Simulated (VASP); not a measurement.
Set up this calculation in VASP 6.6.1, as the native input.

```
Task                   : relaxation of cell and atoms
Functional             : PBE
Potentials or basis    : VASP PAW PBE potentials, release 64 (Be, Cd, O)
Cutoff                 : 520 eV
k mesh                 : 5 × 5 × 2
Occupations            : gaussian, width 0.15 eV
Spin                   : no spin polarisation
Further INCAR settings : PREC = Normal; ALGO = Fast; EDIFF = 0.0001; IBRION = 2; EDIFFG = -0.08; NSW = 24; ISIF = 3
```

The structure of BeCdO2 lies in POSCAR:

```
BeCdO2
1.0
    3.0002698000      0.0000000000      0.0000000000
   -1.5001349000      2.5983098700      0.0000000000
    0.0000000000      0.0000000000     12.2370336700
Be Cd O
2 2 4
Direct
    0.0000000000      0.0000000000      0.0000000000
    0.0000000000      0.0000000000      0.5000000000
    0.3333333300      0.6666666700      0.2500000000
    0.6666666700      0.3333333300      0.7500000000
    0.3333333300      0.6666666700      0.0833330000
    0.6666666700      0.3333333300      0.5833330000
    0.3333333300      0.6666666700      0.4166670000
    0.6666666700      0.3333333300      0.9166670000
```

The cell was built by a generator and needn't be a form met in nature.

The input as run:

INCAR

```
SYSTEM = BeCdO2
PREC = Normal
ENCUT = 520
EDIFF = 1E-4
ISMEAR = 0
SIGMA = 0.15
LREAL = .FALSE.
LASPH = .TRUE.
NELM = 60
ALGO = Fast
ISIF = 3
LWAVE = .FALSE.
LCHARG = .FALSE.
GGA = PE
IBRION = 2
NSW = 24
EDIFFG = -0.08
```

KPOINTS

```
Automatic mesh
0
G
  5 5 2
  0 0 0
```

Potentials or basis: VASP PAW PBE potentials, release 64 (Be, Cd, O).

Run with:

```bash
$ cat potpaw_PBE.64/Be/POTCAR potpaw_PBE.64/Cd/POTCAR potpaw_PBE.64/O/POTCAR > POTCAR
$ mpirun -np 1 vasp_std > vasp.out
```

It gave:

| Property | Result |
| --- | --- |
| Relaxed volume | 10.81 Å³/atom |
| Relaxed cell | a = 2.923 Å, b = 2.923 Å, c = 11.689 Å, α = 90.00°, β = 90.00°, γ = 120.00° |
| Space group after relaxing (to 0.05 Å) | P6_3/mmc (No. 194) |
| Energy gained by relaxing | 69.8 meV/atom |
| Ionic steps | 7 |
| Pressure after relaxing | -0.4 GPa |
| Largest force after relaxing | 0.014 eV/Å |
| Band gap on the k mesh | 0.68 eV, indirect (least direct gap 0.86 eV) |

Caveat: the k mesh is coarse (spacing up to 0.48 Å⁻¹), so the values aren't converged; an odd mesh through Γ misses points on the zone boundary, where band edges often lie; the relaxation stopped at a loose force limit of 0.08 eV/Å, so its end isn't a converged minimum.

It took 75 s on 1 thread of Intel(R) Xeon(R) Platinum 8259CL CPU @ 2.50GHz (Skylake/Cascade Lake), with other jobs on the host, peak memory 0.17 GiB.
